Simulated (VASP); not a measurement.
VASP runs on Fe3N (a trial cell in the D03 structure, space group Fm-3m) share one base input (PBE GGA, plane waves, VASP's PBE PAW potentials (set 64)) and change the settings named in each case.

**POSCAR**
```
Fe3N
1.0
  0.0000000000   2.9466660000   2.9466660000
  2.9466660000   0.0000000000   2.9466660000
  2.9466660000   2.9466660000   0.0000000000
N Fe
1 3
Cartesian
  0.0000000000   0.0000000000   0.0000000000
  2.9466660000   2.9466660000   2.9466660000
  1.4733330000   1.4733330000   1.4733330000
  4.4199990000   4.4199990000   4.4199990000
```

### INCAR
```
SYSTEM = Fe3N
PREC = Accurate
ENCUT = 520
EDIFF = 1E-6
NELM = 100
ALGO = Normal
LREAL = .FALSE.
LASPH = .TRUE.
ISMEAR = 0
SIGMA = 0.05
GGA = PE
LMAXMIX = 4
ISPIN = 2
MAGMOM = 0.0 4.0 4.0 4.0
LORBIT = 10
LWAVE = .FALSE.
LCHARG = .FALSE.
ISIF = 2
```

### KPOINTS
```
Automatic mesh
0
Gamma
6 6 6
0 0 0
```

POTCAR, in this order: N Fe (PBE.64 set). Program: vasp_std.

```json
[
 {"change": "base run", "E(σ→0) (eV/atom)": "-7.1346", "pressure (GPa)": "-17.49", "moment (μB)": "9.43", "−TS (eV)": "-0.0063", "irreducible k-points": "16"},
 {"change": "KGAMMA = .FALSE., KSPACING = 0.6, KPOINTS file removed", "E(σ→0) (eV/atom)": "-7.1341", "pressure (GPa)": "-17.75", "moment (μB)": "9.26", "−TS (eV)": "-0.0056", "irreducible k-points": "10"},
 {"change": "KGAMMA = .FALSE., KSPACING = 0.35, KPOINTS file removed", "E(σ→0) (eV/atom)": "-7.1317", "pressure (GPa)": "-17.57", "moment (μB)": "9.32", "−TS (eV)": "-0.0092", "irreducible k-points": "28"},
 {"change": "KGAMMA = .TRUE., KSPACING = 0.16, KPOINTS file removed", "E(σ→0) (eV/atom)": "-7.1319", "pressure (GPa)": "-17.52", "moment (μB)": "9.33", "−TS (eV)": "-0.0083", "irreducible k-points": "72"},
 {"change": "KGAMMA = .TRUE., KSPACING = 0.5, KPOINTS file removed", "E(σ→0) (eV/atom)": "…", "pressure (GPa)": "…", "moment (μB)": "…", "−TS (eV)": "…", "irreducible k-points": "8"},
 {"change": "KGAMMA = .TRUE., KSPACING = 0.2, KPOINTS file removed", "E(σ→0) (eV/atom)": "-7.1326", "pressure (GPa)": "-17.52", "moment (μB)": "9.31", "−TS (eV)": "-0.0069", "irreducible k-points": "47"}
]
```

### Question
Fill in the missing entries.

### Answer

- KGAMMA = .TRUE., KSPACING = 0.5, KPOINTS file removed, E(σ→0) (eV/atom): -7.1474
- KGAMMA = .TRUE., KSPACING = 0.5, KPOINTS file removed, pressure (GPa): -17.39
- KGAMMA = .TRUE., KSPACING = 0.5, KPOINTS file removed, moment (μB): 9.59
- KGAMMA = .TRUE., KSPACING = 0.5, KPOINTS file removed, −TS (eV): -0.0025

The moments were started parallel, and other spin orders were not tried in this run.

Left out are runs that ran out of time, are held back, or changed the cell or the kind of run, fixed moments of cells without a moment, rows past the twelfth, gaps on odd meshes, pressures of charged cells and columns that move by less than the noise.

The structure was generated: Fe3N was put into the D03 type (Fm-3m), which need not be its known phase. The cell was not relaxed at this level.
